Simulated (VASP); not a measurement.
Crystal: KRuO2.

```
K Ru O
1.0
     4.02754    0.00000    0.00000
     0.00000    4.02754    0.00000
     0.00000    0.00000    3.82132
K Ru O
1 1 2
Direct
  0.00000 0.00000 0.00000
  0.50000 0.50000 0.00000
  0.00000 0.50000 0.50000
  0.50000 0.00000 0.50000
```

The cell was built by a generator and needn't be a form met in nature.

| Property | Result |
| --- | --- |
| Program | VASP 6.6.1 |
| Task | relaxation of cell and atoms |
| Functional | PBE |
| Potentials or basis | VASP PAW PBE potentials, release 64 (K_sv, Ru_pv, O) |
| Cutoff | 520 eV |
| k mesh | 4 × 4 × 4 |
| Occupations | gaussian, width 0.15 eV |
| Spin | no spin polarisation |

At the start: pressure -12.3 GPa; volume 15.50 Å³/atom.

How do energy, volume and symmetry change on relaxing?

Over 9 steps the energy falls by 814.2 meV/atom and the volume is 11.85 Å³/atom (-23.5 %); space group P4/mmm (No. 123, to 0.05 Å).

Step by step:
```
step  energy change (eV)  largest force (eV/Å)  pressure (GPa)  volume (Å³)
   1              0.0000                0.0000          -12.27        61.99
   2             -2.5664                0.0000           -7.18        51.22
   3             -3.1497                0.0000            1.63        46.71
   4             -3.1823                0.0000            7.44        44.98
   5             -3.1868                0.0000            5.89        45.40
   6             -3.2537                0.0000           -1.44        48.03
   7             -3.2548                0.0000           -0.93        47.74
   8             -3.2548                0.0000           -0.67        47.67
   9             -3.2569                0.0000            0.04        47.41
```

Final structure:
```
K Ru O
1.0
     4.18075    0.00000    0.00000
     0.00000    4.18075    0.00000
     0.00000    0.00000    2.71228
K Ru O
1 1 2
Direct
  0.00000 0.00000 0.00000
  0.50000 0.50000 0.00000
  0.00000 0.50000 0.50000
  0.50000 0.00000 0.50000
```

Caveat: the k mesh is coarse (spacing up to 0.41 Å⁻¹), so the values aren't converged; the volume moved by over 15 % at a fixed basis, so the end points are rough; an odd number of electrons without spin polarisation forces a metal; a magnetic or distorted state may lie lower; the relaxation stopped at a loose force limit of 0.08 eV/Å, so its end isn't a converged minimum.

The PBE cell relaxation behind this (4 atoms in its input) took 79 s of wall time on one MPI rank of Intel Xeon Platinum 8259CL (Skylake/Cascade Lake). The command was `mpirun -np 1 vasp_std > vasp.out`. The host was shared, so the time is rough.
